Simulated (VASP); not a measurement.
# Rb3SI (P4/mmm) in VASP: single point with LDA

Aim: the single point of Rb3SI with LDA.

Everything below comes from runs of VASP 6.6.1. Logs are shortened: lines on timing, memory, paths and dates and some standing lists are left out, and cuts for length are marked.

**1. The cell of the first run**

It takes space group P4/mmm (No. 123, tetragonal). Conventional cell: a = 6.099 Å, b = 6.099 Å, c = 6.068 Å, α = 90.00°, β = 90.00°, γ = 90.00°. Around I (site symmetry 4/mmm) lie 12 Rb at 4.30 to 4.31 Å. S (site symmetry 4/mmm) is surrounded by 6 Rb at 3.03 to 3.05 Å. Rb (site symmetry 4/mmm) has 2 S at 3.03 Å as nearest neighbours. Rb (site symmetry mmm) has 2 S at 3.05 Å as nearest neighbours.

The cell was built by a generator and needn't be a form met in nature.

**2. Single point, LDA (strain zz of -0.005)**

File INCAR:

```
ALGO     = Normal         # electronic algorithm
EDIFF    = 1E-7           # SCF threshold, eV
ENCUT    = 520            # plane-wave cutoff, eV
GGA      = CA             # functional
ISIF     = 2              # what is computed and relaxed
ISMEAR   = 0              # smearing method
LASPH    = T              # aspherical terms in the spheres
LCHARG   = F              # write CHGCAR
LREAL    = F              # projectors in reciprocal space
LWAVE    = F              # write WAVECAR
NBANDS   = 28             # bands
NELM     = 60             # most SCF steps
PREC     = Accurate       # precision mode
SIGMA    = 0.01           # smearing width, eV
```

File KPOINTS:

```
k-points
0
Gamma
  4 4 4
```

File POSCAR:

```
Rb3SI
1.0
    6.0988386728      0.0000000000      0.0000000000
    0.0000000000      6.0988386728      0.0000000000
    0.0000000000      0.0000000000      6.0683444794
I S Rb
1 1 3
Direct
    0.0000000000      0.0000000000      0.0000000000
    0.5000000000      0.5000000000      0.5000000000
    0.5000000000      0.5000000000      0.0000000000
    0.5000000000      0.0000000000      0.5000000000
    0.0000000000      0.5000000000      0.5000000000
```

Potentials or basis: VASP PAW LDA potentials, release 64 (I, S, Rb_sv).

Started as:

```console
$ cat potpaw_LDA.64/I/POTCAR potpaw_LDA.64/S/POTCAR potpaw_LDA.64/Rb_sv/POTCAR > POTCAR
$ mpirun -np 1 vasp_std > vasp.out
```

OUTCAR:

```text
EDIFF = 1E-7
   ENCUT = 520
   GGA = CA
   ISIF = 2
   ISMEAR = 0
   LASPH = T
   LREAL = F
   NELM = 60
   PREC = Accurate

 ion  position               nearest neighbor table
   1  0.000  0.000  0.000-   4 4.30   5 4.30   4 4.30   5 4.30   5 4.30   5 4.30   4 4.30   4 4.30
                             3 4.31   3 4.31   3 4.31   3 4.31
   2  0.500  0.500  0.500-   3 3.03   3 3.03   5 3.05   4 3.05   4 3.05   5 3.05
   3  0.500  0.500  0.000-   2 3.03   2 3.03   5 4.30   4 4.30   4 4.30   5 4.30   4 4.30   4 4.30
                             5 4.30   5 4.30   1 4.31   1 4.31   1 4.31   1 4.31
   4  0.500  0.000  0.500-   2 3.05   2 3.05   3 4.30   1 4.30   3 4.30   1 4.30   3 4.30   3 4.30
                             1 4.30   1 4.30   5 4.31   5 4.31   5 4.31   5 4.31
   5  0.000  0.500  0.500-   2 3.05   2 3.05   3 4.30   1 4.30   3 4.30   1 4.30   1 4.30   1 4.30
                             3 4.30   3 4.30   4 4.31   4 4.31   4 4.31   4 4.31

  LATTYP: Found a simple tetragonal cell.
 ALAT       =     6.0988386728
 C/A-ratio  =     0.9950000000

  Lattice vectors:

 A1 = (   6.0988386728,   0.0000000000,   0.0000000000)
 A2 = (   0.0000000000,   6.0988386728,   0.0000000000)
 A3 = (   0.0000000000,   0.0000000000,   6.0683444794)

Analysis of symmetry for initial positions (statically):
=====================================================================
 Subroutine PRICEL returns:
 Original cell was already a primitive cell.

 Routine SETGRP: Setting up the symmetry group for a
 simple tetragonal supercell.

 Subroutine GETGRP returns: Found 16 space group operations
 (whereof 16 operations were pure point group operations)
 out of a pool of 16 trial point group operations.

The static configuration has the point symmetry D_4h.

Analysis of symmetry for dynamics (positions and initial velocities):
=====================================================================
 Subroutine PRICEL returns:
 Original cell was already a primitive cell.

 Routine SETGRP: Setting up the symmetry group for a
 simple tetragonal supercell.

 Subroutine GETGRP returns: Found 16 space group operations
 (whereof 16 operations were pure point group operations)
 out of a pool of 16 trial point group operations.

The dynamic configuration has the point symmetry D_4h.

 Subroutine INISYM returns: Found 16 space group operations
 (whereof 16 operations are pure point group operations),
 and found     1 'primitive' translations

----------------------------------------------------------------------------------------

                                     Primitive cell

  volume of cell :     225.7171

  direct lattice vectors                    reciprocal lattice vectors
     6.098838673  0.000000000  0.000000000     0.163965642  0.000000000  0.000000000
     0.000000000  6.098838673  0.000000000     0.000000000  0.163965642  0.000000000
     0.000000000  0.000000000  6.068344479     0.000000000  0.000000000  0.164789590

  length of vectors
     6.098838673  6.098838673  6.068344479     0.163965642  0.163965642  0.164789590

  position of ions in fractional coordinates (direct lattice)
     0.000000000  0.000000000  0.000000000
     0.500000000  0.500000000  0.500000000
     0.500000000  0.500000000  0.000000000
     0.500000000  0.000000000  0.500000000
     0.000000000  0.500000000  0.500000000

  ion indices of the primitive-cell ions
   primitive index   ion index
                 1           1
                 2           2
                 3           3
                 4           4
                 5           5

----------------------------------------------------------------------------------------

 KPOINTS: k-points

Automatic generation of k-mesh.
 Grid dimensions read from file:
 generate k-points for:    4    4    4

 Generating k-lattice:

  Cartesian coordinates                     Fractional coordinates (reciprocal lattice)
     0.040991411  0.000000000  0.000000000     0.250000000  0.000000000  0.000000000
     0.000000000  0.040991411  0.000000000     0.000000000  0.250000000  0.000000000
     0.000000000  0.000000000  0.041197398     0.000000000  0.000000000  0.250000000

  Length of vectors
     0.040991411  0.040991411  0.041197398

  Shift w.r.t. Gamma in fractional coordinates (k-lattice)
     0.000000000  0.000000000  0.000000000

 Subroutine IBZKPT returns following result:
 ===========================================

 Found     18 irreducible k-points:

 Following reciprocal coordinates:
            Coordinates               Weight
  0.000000  0.000000  0.000000      1.000000
  0.250000  0.000000  0.000000      4.000000
  0.500000  0.000000  0.000000      2.000000
  0.250000  0.250000  0.000000      4.000000
  0.500000  0.250000  0.000000      4.000000
  0.500000  0.500000  0.000000      1.000000
[... 10 lines left out ...]
  0.500000  0.250000  0.500000      4.000000
  0.500000  0.500000  0.500000      1.000000
   k-points           NKPTS =     18   k-points in BZ     NKDIM =     18   number of bands    NBANDS=     28
   number of dos      NEDOS =    301   number of ions     NIONS =      5
   total plane-waves  NPLWV = 110592
   dimension x,y,z NGX =    48 NGY =   48 NGZ =   48
   dimension x,y,z NGXF=    96 NGYF=   96 NGZF=   96
   ions per type =               1   1   3
   NGX,Y,Z   is equivalent  to a cutoff of  13.08, 13.08, 13.15 a.u.
   NGXF,Y,Z  is equivalent  to a cutoff of  26.17, 26.17, 26.30 a.u.
 SYSTEM =  unknown system
   PREC   = accura    normal or accurate (medium, high low for compatibility)
   ISTART =      0    job   : 0-new  1-cont  2-samecut
   ICHARG =      2    charge: 1-file 2-atom 10-const
   ISPIN  =      1    spin polarized calculation?
   LNONCOLLINEAR =      F non collinear calculations
   LSORBIT =      F    spin-orbit coupling
   LASPH  =      T    aspherical Exc in radial PAW
   ENCUT  =  520.0 eV  38.22 Ry    6.18 a.u.  11.34 11.34 11.28*2*pi/ulx,y,z
   NELM   =     60;   NELMIN=  2; NELMDL= -5     # of ELM steps
   EDIFF  = 0.1E-06   stopping-criterion for ELM
   LREAL  =      F    real-space projection
   EDIFFG = 0.1E-05   stopping-criterion for IOM
   NSW    =      0    number of steps for IOM
   IBRION =     -1    ionic relax: 0-MD 1-quasi-New 2-CG
   NFREE  =      0    steps in history (QN), initial steepest desc. (CG)
   ISIF   =      2    stress and relaxation
   ISYM   =      2    0-nonsym 1-usesym 2-fastsym
   POTIM  = 0.5000    time-step for ionic-motion
   TEBEG  =    0.0;   TEEND  =   0.0 temperature during run
   PSTRESS=    0.0 pullay stress
   NELECT =      40.0000    total number of electrons
   NUPDOWN=      -1.0000    fix difference up-down
   EMIN   =  10.00;   EMAX   =-10.00  energy-range for DOS
   EFERMI =   0.00;   METHOD = LEGACY
   ISMEAR =     0;   SIGMA  =   0.01  broadening in eV -4-tet -1-fermi 0-gaus
   EFERMI_NEDOS =   21; number of points for ismear=-14 and -15
   IALGO  =     38    algorithm
   IMIX   =      4    mixing-type and parameters
     AMIX     =   0.40;   BMIX     =  1.00
     AMIX_MAG =   1.60;   BMIX_MAG =  1.00
  volume/ion in A,a.u.               =      45.14       304.64
  Fermi-wavevector in a.u.,A,eV,Ry     =   0.919546  1.737689 11.504601  0.845564
  Thomas-Fermi vector in A             =   2.044752
   LORBIT       =      0    0 simple, 1 ext, 2 COOP (PROOUT), +10 PAW based schemes
   GGA     = CA    functional components
   LHFCALC =     F    Hartree Fock is set to
   AEXX    =    0.0000 exact exchange contribution
   IVDW    =     0    specifies the selected vdW correction
   LEPSILON=     F    determine dielectric tensor
   LRPA    =     F    only Hartree local field effects (RPA)
 non-spin polarized calculation
 Gauss-broadening in eV      SIGMA  =   0.01
  energy-cutoff  :      520.00
  volume of cell :      225.72
 maximum number of plane-waves:      6110
 NGX is ok and might be reduce to    48
   NGX = 23   NGY = 23   NGZ = 23

 number of electron      40.0000000 magnetization

 Free energy of the ion-electron system (eV)
  ---------------------------------------------------
  ext. energy  EPLUGINS =         0.00000000
  ---------------------------------------------------
  free energy    TOTEN  =       -15.46565908 eV

  energy without entropy =      -15.46565908  energy(sigma->0) =      -15.46565908

 E-fermi :   0.5602     XC(G=0):  -7.3898

 val. band max:        0.4910583727   @ k =   0.0000   0.0000   0.0000
 cond. band min:       1.4893637482   @ k =   0.0000   0.0000   0.0000
 fundamental gap:      0.9983053756
 Fermi energy:         0.5602357286

 k-point     1 :       0.0000    0.0000    0.0000
  band No.  band energies     occupation
      1     -26.0699      2.00000
      2     -26.0359      2.00000
      3     -26.0189      2.00000
      4     -11.8000      2.00000
      5     -10.4708      2.00000
      6     -10.4678      2.00000
[... 20 lines left out ...]
     27       6.5546      0.00000
     28       6.5551      0.00000

 k-point     2 :       0.2500    0.0000    0.0000
  band No.  band energies     occupation
      1     -26.0646      2.00000
      2     -26.0398      2.00000
      3     -26.0199      2.00000
      4     -11.8082      2.00000
      5     -10.5807      2.00000
      6     -10.4435      2.00000
[... 20 lines left out ...]
     27       5.9707      0.00000
     28       6.1122      0.00000

 k-point     3 :       0.5000    0.0000    0.0000
  band No.  band energies     occupation
      1     -26.0550      2.00000
      2     -26.0483      2.00000
      3     -26.0208      2.00000
      4     -11.8163      2.00000
      5     -10.7319      2.00000
      6     -10.4036      2.00000
[... 430 lines left out ...]
      3     -26.0265      2.00000
      4     -11.8002      2.00000
      5     -11.2556      2.00000
      6     -10.4534      2.00000
[... 20 lines left out ...]
     27       5.4483      0.00000
     28       5.8591      0.00000

 k-point    18 :       0.5000    0.5000    0.5000
  band No.  band energies     occupation
      1     -26.0481      2.00000
      2     -26.0481      2.00000
      3     -26.0265      2.00000
      4     -11.7869      2.00000
      5     -11.3757      2.00000
      6     -10.4770      2.00000
[... 20 lines left out ...]
     27       5.5555      0.00000
     28       6.1893      0.00000

------------------------ aborting loop because EDIFF is reached ----------------------------------------

  FORCE on cell =-STRESS in cart. coord.  units (eV):
  Direction    XX          YY          ZZ          XY          YZ          ZX
  --------------------------------------------------------------------------------------
  -------------------------------------------------------------------------------------
  Total        0.0731195      0.0731195      0.3375499      0.0000000      0.0000000      0.0000000
  in kB        0.5190144      0.5190144      2.3959845      0.0000000      0.0000000      0.0000000
  external PRESSURE =       1.1446711 kB  Pullay stress =       0.0000000 kB

 VOLUME and BASIS-vectors are now :
 -----------------------------------------------------------------------------
  energy-cutoff  :      520.00
  volume of cell :      225.72
      direct lattice vectors                 reciprocal lattice vectors
     6.098838673  0.000000000  0.000000000     0.163965642  0.000000000  0.000000000
     0.000000000  6.098838673  0.000000000     0.000000000  0.163965642  0.000000000
     0.000000000  0.000000000  6.068344479     0.000000000  0.000000000  0.164789590

 POSITION                                       TOTAL-FORCE (eV/Angst)
 -----------------------------------------------------------------------------------
      0.00000      0.00000      0.00000         0.000000      0.000000      0.000000
      3.04942      3.04942      3.03417         0.000000      0.000000      0.000000
      3.04942      3.04942      0.00000         0.000000      0.000000      0.000000
      3.04942      0.00000      3.03417         0.000000      0.000000      0.000000
      0.00000      3.04942      3.03417         0.000000      0.000000      0.000000
 -----------------------------------------------------------------------------------
    total drift:                                0.000000      0.000000     -0.000000

  FREE ENERGIE OF THE ION-ELECTRON SYSTEM (eV)
  ---------------------------------------------------
  free  energy   TOTEN  =       -15.4656590802 eV

  energy  without entropy=      -15.4656590802  energy(sigma->0) =      -15.46565908
```

It took 96 s on 1 thread of Intel Xeon Platinum 8375C at 2.90GHz (Ice Lake), shared host; peak memory 0.32 GiB.

Results:

```yaml
Free_energy: -15.4657 eV
Pressure: 0.1 GPa
Band_gap_on_the_k_mesh: 1.00 eV, direct
```

Caveat: spin-orbit coupling is left out, which moves the levels of the heavy elements.
